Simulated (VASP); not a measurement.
# Ag4PdF8 (a cell with a defect) in VASP: further runs, part 2 of 2

VASP 6.6.1. The steps go on from the part before.

## Step 3: Single point, PBE

Input file INCAR:

```
SYSTEM = Ag4PdF8
PREC = Accurate
ENCUT = 520
EDIFF = 1E-7
ISMEAR = -1
SIGMA = 0.1
LREAL = .FALSE.
LASPH = .TRUE.
NELM = 100
ALGO = Fast
ISIF = 2
LWAVE = .FALSE.
LCHARG = .FALSE.
GGA = PE
NBANDS = 67
```

Input file KPOINTS:

```
Automatic mesh
0
G
  3 3 3
  0 0 0
```

Input file POSCAR:

```
Ag4PdF8
1.0
    5.9241730000      0.1005840000     -0.0801980000
    0.1053350000      6.1145760000     -0.1488970000
   -0.0734720000     -0.1302560000      5.2628820000
F Ag Pd
8 4 1
Direct
    0.2977360780      0.8557786553      0.2178718262
    0.1794748665      0.1214429694      0.6815161387
    0.8059723453      0.6201426602      0.8199495546
    0.7275999940      0.3315925747      0.2901587389
    0.7198640201      0.1598886453      0.8171529581
    0.8343158480      0.8921354119      0.3287035029
    0.1972209162      0.3664296536      0.1878088848
    0.3035726622      0.6719550140      0.6719886568
    0.0021368102      0.0141065221      0.9922792848
    0.5129056816      0.0193755852      0.4877901455
    0.4889835108      0.5091209786      0.0388606634
   -0.0015281883      0.5113576732      0.4796603963
    0.4762561078      0.4101580216      0.5482982682
```

Potentials or basis: VASP PAW PBE potentials, release 64 (F, Ag, Pd).

The run is started by

```console
$ cat potpaw_PBE.64/F/POTCAR potpaw_PBE.64/Ag/POTCAR potpaw_PBE.64/Pd/POTCAR > POTCAR
$ mpirun -np 1 vasp_std > vasp.out
```

OUTCAR:

```text
SYSTEM = Ag4PdF8
   PREC = Accurate
   ENCUT = 520
   EDIFF = 1E-7
   ISMEAR = -1
   LREAL = .FALSE.
   LASPH = .TRUE.
   NELM = 100
   ISIF = 2
   GGA = PE

 ion  position               nearest neighbor table
   1  0.298  0.856  0.218-  10 2.12   9 2.30  11 2.52
   2  0.179  0.121  0.682-   9 2.11  10 2.30  13 2.67
   3  0.806  0.620  0.820-  12 2.21  11 2.37
   4  0.728  0.332  0.290-  13 2.07  12 2.17  11 2.20  10 2.61
   5  0.720  0.160  0.817-   9 2.08  10 2.25  13 2.53  11 2.73
   6  0.834  0.892  0.329-  10 2.20   9 2.23  12 2.64
   7  0.197  0.366  0.188-  12 2.10  11 2.15  13 2.49   9 2.63
   8  0.304  0.672  0.672-  13 1.96  12 2.28  11 2.43  10 2.73
   9  0.002  0.014  0.992-   5 2.08   2 2.11   6 2.23   1 2.30   7 2.63
  10  0.513  0.019  0.488-   1 2.12   6 2.20   5 2.25   2 2.30  13 2.40   4 2.61   8 2.73
  11  0.489  0.509  0.039-   7 2.15   4 2.20   3 2.37   8 2.43   1 2.52  13 2.62   5 2.73  13 2.78

  12  0.998  0.511  0.480-   7 2.10   4 2.17   3 2.21   8 2.28   6 2.64  13 2.89  13 3.21
  13  0.476  0.410  0.548-   8 1.96   4 2.07  10 2.40   7 2.49   5 2.53  11 2.62   2 2.67  11 2.78
                            12 2.89  12 3.21

  LATTYP: Found a triclinic cell.
 ALAT       =     8.0357660828
 B/A-ratio  =     0.7373994586
 C/A-ratio  =     1.4826621299
 COS(alpha) =     0.0069388597
 COS(beta)  =     0.5676020050
 COS(gamma) =     0.7556795775

  Lattice vectors:

 A1 = (   5.9976450000,   0.2308400000,  -5.3430800000)
 A2 = (   5.9241730000,   0.1005840000,  -0.0801980000)
 A3 = (   0.0416090000,  -5.8540640000, -10.3768670000)

Analysis of symmetry for initial positions (statically):
=====================================================================
 Subroutine PRICEL returns:
 Original cell was already a primitive cell.

 Routine SETGRP: Setting up the symmetry group for a
 triclinic supercell.

 Subroutine GETGRP returns: Found  1 space group operations
[... 158 lines left out ...]
   LRPA    =     F    only Hartree local field effects (RPA)
 non-spin polarized calculation
 RMM-DIIS sequential band-by-band and
  energy-cutoff  :      520.00
  volume of cell :      190.44
 maximum number of plane-waves:      5145
 NGX is ok and might be reduce to    48
   NGX = 23   NGY = 23   NGZ = 19

 number of electron     109.9999997 magnetization

 Free energy of the ion-electron system (eV)
  ---------------------------------------------------
  ext. energy  EPLUGINS =         0.00000000
  ---------------------------------------------------
  free energy    TOTEN  =       -41.74953591 eV

  energy without entropy =      -41.31259654  energy(sigma->0) =      -41.53106623

 E-fermi :   1.8214     XC(G=0): -10.0094

 val. band max:        1.8157890139   @ k =   0.0000   0.0000   0.3333
 cond. band min:       1.8251524375   @ k =  -0.3333  -0.3333   0.3333
 fundamental gap:      0.0093634237
 Fermi energy:         1.8213645335

 k-point     1 :       0.0000    0.0000    0.0000
  band No.  band energies     occupation
      1     -21.1428      2.00000
      2     -20.9570      2.00000
      3     -20.3866      2.00000
      4     -20.0410      2.00000
      5     -19.6649      2.00000
      6     -19.5829      2.00000
[... 969 lines left out ...]
     66      11.8109      0.00000
     67      12.7403      0.00000

------------------------ aborting loop because EDIFF is reached ----------------------------------------

  FORCE on cell =-STRESS in cart. coord.  units (eV):
  Direction    XX          YY          ZZ          XY          YZ          ZX
  --------------------------------------------------------------------------------------
  -------------------------------------------------------------------------------------
  Total        5.1632731      8.5492586      6.0220660     -1.5750251      2.2962030      0.7370735
  in kB       43.4394230     71.9262485     50.6645822    -13.2509321     19.3183147      6.2011149
  external PRESSURE =      55.3434179 kB  Pullay stress =       0.0000000 kB

 VOLUME and BASIS-vectors are now :
 -----------------------------------------------------------------------------
  energy-cutoff  :      520.00
  volume of cell :      190.44
      direct lattice vectors                 reciprocal lattice vectors
     5.924173000  0.100584000 -0.080198000     0.168879342 -0.002853571  0.002286999
     0.105335000  6.114576000 -0.148897000    -0.002724865  0.163688305  0.004013235
    -0.073472000 -0.130256000  5.262882000     0.002496362  0.004587571  0.190158353

 POSITION                                       TOTAL-FORCE (eV/Angst)
 -----------------------------------------------------------------------------------
      1.83798      5.23429      0.99533        -0.236105      0.048911     -0.891176
      1.02596      0.67185      3.55426         0.353558      0.122716      0.113711
      4.77980      3.76617      4.15832        -0.264198     -0.009925     -0.219962
      4.32404      2.06294      1.41935         0.596365     -0.600522     -0.034410
      4.22140      0.94362      4.21904        -0.447193     -0.125949     -0.349494
      5.01245      5.49613      1.53018        -0.084153     -0.113447     -0.471786
      1.19317      2.23594      0.91804        -0.044153     -0.349927     -0.277497
      1.81982      4.05172      3.41220        -0.546215      0.728803      0.531303
     -0.05876     -0.04278      5.21998         0.363238     -0.664842      0.825835
      3.00474      0.10653      2.52316         0.105383     -2.272032      0.245274
      2.94760      3.15718      0.08950         0.409701      0.982748     -0.460100
      5.93374      3.16469      2.36818        -0.399571      0.675978      0.853800
      2.82434      2.48443      2.78636         0.193343      1.577488      0.134503
 -----------------------------------------------------------------------------------
    total drift:                                0.000317     -0.000206      0.000839

  FREE ENERGIE OF THE ION-ELECTRON SYSTEM (eV)
  ---------------------------------------------------
  free  energy   TOTEN  =       -41.7495359112 eV

  energy  without entropy=      -41.3125965401  energy(sigma->0) =      -41.53106623
```

stdout:

```text
POSCAR found type information on POSCAR F AgPd
 POSCAR found :  3 types and      13 ions
 scaLAPACK will be used
 LDA part: xc-table for (Slater+PW92), standard interpolation
 POSCAR, INCAR and KPOINTS ok, starting setup
 FFT: planning ... GRIDC
 FFT: planning ... GRID_SOFT
 FFT: planning ... GRID
 WAVECAR not read
 entering main loop
```

Wall time 2 min (1 thread of Intel Xeon 6975P-C (Granite Rapids), shared host); peak memory 0.38 GiB.

What came out:

```
Free energy            : -41.7495 eV
Pressure               : 5.5 GPa
Largest force          : 2.288 eV/Å
Band gap on the k mesh : none (metal or under the smearing width)
```

Forces in eV/Å, atoms in the order of the input:
```
F   -0.236  0.049 -0.891
F    0.354  0.123  0.114
F   -0.264 -0.010 -0.220
F    0.596 -0.601 -0.034
F   -0.447 -0.126 -0.349
F   -0.084 -0.113 -0.472
F   -0.044 -0.350 -0.277
F   -0.546  0.729  0.531
Ag   0.363 -0.665  0.826
Ag   0.105 -2.272  0.245
Ag   0.410  0.983 -0.460
Ag  -0.400  0.676  0.854
Pd   0.193  1.577  0.135
```

Stress tensor (GPa, compression positive):
```
 4.34 -1.33  0.62
-1.33  7.19  1.93
 0.62  1.93  5.07
```

Caveat: the k mesh is coarse (spacing up to 0.40 Å⁻¹), so the values aren't converged.

## Step 4: Single point, PBE

Input file INCAR:

```
ALGO = Fast
EDIFF = 1E-6
ENCUT = 520
GGA = PE
ISIF = 2
ISMEAR = -1
LASPH = True
LCHARG = True
LELF = True
LREAL = False
LVHAR = True
LWAVE = False
NBANDS = 67
NELM = 100
PREC = Accurate
SIGMA = 0.1
```

Input file KPOINTS:

```
k-points
0
Gamma
  3 3 3
```

Input file POSCAR:

```
Ag4PdF8
1.0
    5.9241730000      0.1005840000     -0.0801980000
    0.1053350000      6.1145760000     -0.1488970000
   -0.0734720000     -0.1302560000      5.2628820000
F Ag Pd
8 4 1
Direct
    0.2981370603      0.8545788507      0.2072161647
    0.1813017611      0.1195253379      0.6840592289
    0.8048624154      0.6191659306      0.8167333612
    0.7411492106      0.3214121727      0.2873488314
    0.7202914604      0.1644171472      0.8199464009
    0.8323688307      0.8910144830      0.3265320596
    0.1967818810      0.3629949365      0.1876630277
    0.2951246914      0.6837341634      0.6803934376
    0.0031699306      0.0144456223      0.9926890118
    0.5127598819      0.0157024569      0.4881487682
    0.4902869923      0.5108372785      0.0371298795
   -0.0044833076      0.5115237943      0.4793726719
    0.4762703955      0.4120796375      0.5505039549
```

Potentials or basis: VASP PAW PBE potentials, release 64 (F, Ag, Pd).

The run is started by

```console
$ cat potpaw_PBE.64/F/POTCAR potpaw_PBE.64/Ag/POTCAR potpaw_PBE.64/Pd/POTCAR > POTCAR
$ mpirun -np 1 vasp_std > vasp.out
```

OUTCAR:

```text
EDIFF = 1E-6
   ENCUT = 520
   GGA = PE
   ISIF = 2
   ISMEAR = -1
   LASPH = True
   LREAL = False
   NELM = 100
   PREC = Accurate

 ion  position               nearest neighbor table
   1  0.298  0.855  0.207-  10 2.15   9 2.27  11 2.50
   2  0.181  0.120  0.684-   9 2.10  10 2.30
   3  0.805  0.619  0.817-  12 2.19  11 2.35
   4  0.741  0.321  0.287-  12 2.14  13 2.16  11 2.28  10 2.63
   5  0.720  0.164  0.820-   9 2.09  10 2.28  13 2.52  11 2.70
   6  0.832  0.891  0.327-  10 2.20   9 2.23  12 2.64
[... 1209 lines left out ...]
 -----------------------------------------------------------------------------
  energy-cutoff  :      520.00
  volume of cell :      190.44
      direct lattice vectors                 reciprocal lattice vectors
     5.924173000  0.100584000 -0.080198000     0.168879342 -0.002853571  0.002286999
     0.105335000  6.114576000 -0.148897000    -0.002724865  0.163688305  0.004013235
    -0.073472000 -0.130256000  5.262882000     0.002496362  0.004587571  0.190158353

 POSITION                                       TOTAL-FORCE (eV/Angst)
 -----------------------------------------------------------------------------------
      1.84101      5.22838      0.93940        -0.186104      0.107639     -0.676779
      1.03639      0.65998      3.56779         0.385349      0.181113      0.033338
      4.77336      3.76051      4.14163        -0.300448      0.028272     -0.193107
      4.40344      2.00242      1.40499        -0.146613     -0.263102      0.132658
      4.22421      0.97099      4.23303        -0.417652     -0.198682     -0.398280
      5.00096      5.48937      1.51908        -0.034701     -0.165383     -0.480111
      1.19022      2.21491      0.91782         0.133921     -0.164636     -0.139984
      1.77040      4.12180      3.45536        -0.184729     -0.084860      0.065355
     -0.05263     -0.04066      5.22200         0.249966     -0.647072      0.781728
      3.00347      0.08401      2.52561         0.012605     -1.918553      0.214212
      2.95563      3.16803      0.08003         0.440694      0.714900     -0.011818
      5.91627      3.16544      2.36688        -0.044041      0.700597      0.802008
      2.82447      2.49589      2.79768         0.091753      1.709767     -0.129218
 -----------------------------------------------------------------------------------
    total drift:                                0.000124      0.001482      0.000125

  FREE ENERGIE OF THE ION-ELECTRON SYSTEM (eV)
  ---------------------------------------------------
  free  energy   TOTEN  =       -41.9797310692 eV

  energy  without entropy=      -41.5310877342  energy(sigma->0) =      -41.75540940
```

stdout:

```text
POSCAR found type information on POSCAR F AgPd
 POSCAR found :  3 types and      13 ions
 scaLAPACK will be used
 LDA part: xc-table for (Slater+PW92), standard interpolation
 POSCAR, INCAR and KPOINTS ok, starting setup
 FFT: planning ... GRIDC
 FFT: planning ... GRID_SOFT
 FFT: planning ... GRID
 WAVECAR not read
 entering main loop
```

Run time: 2 min. Hardware: 1 thread of Intel Xeon 6975P-C (Granite Rapids), shared host; peak memory 0.38 GiB.

What came out:

- Free energy: -41.9797 eV
- Pressure: 3.7 GPa
- Largest force: 1.931 eV/Å
- Band gap on the k mesh: none (metal or under the smearing width)

Forces on the atoms (eV/Å):
```
F   -0.186  0.108 -0.677
F    0.385  0.181  0.033
F   -0.300  0.028 -0.193
F   -0.147 -0.263  0.133
F   -0.418 -0.199 -0.398
F   -0.035 -0.165 -0.480
F    0.134 -0.165 -0.140
F   -0.185 -0.085  0.065
Ag   0.250 -0.647  0.782
Ag   0.013 -1.919  0.214
Ag   0.441  0.715 -0.012
Ag  -0.044  0.701  0.802
Pd   0.092  1.710 -0.129
```

Stress tensor (GPa, compression positive):
```
 2.03 -0.45  0.91
-0.45  5.33  1.62
 0.91  1.62  3.74
```

Levels at points of the mesh, in eV from the Fermi level:
```tsv
k point	band 53	band 54	band 55	band 56	band 57	band 58
(0.00, 0.00, 0.00)	-0.25	-0.19	0.07	0.28	0.53	1.68
```

Caveat: the k mesh is coarse (spacing up to 0.40 Å⁻¹), so the values aren't converged.
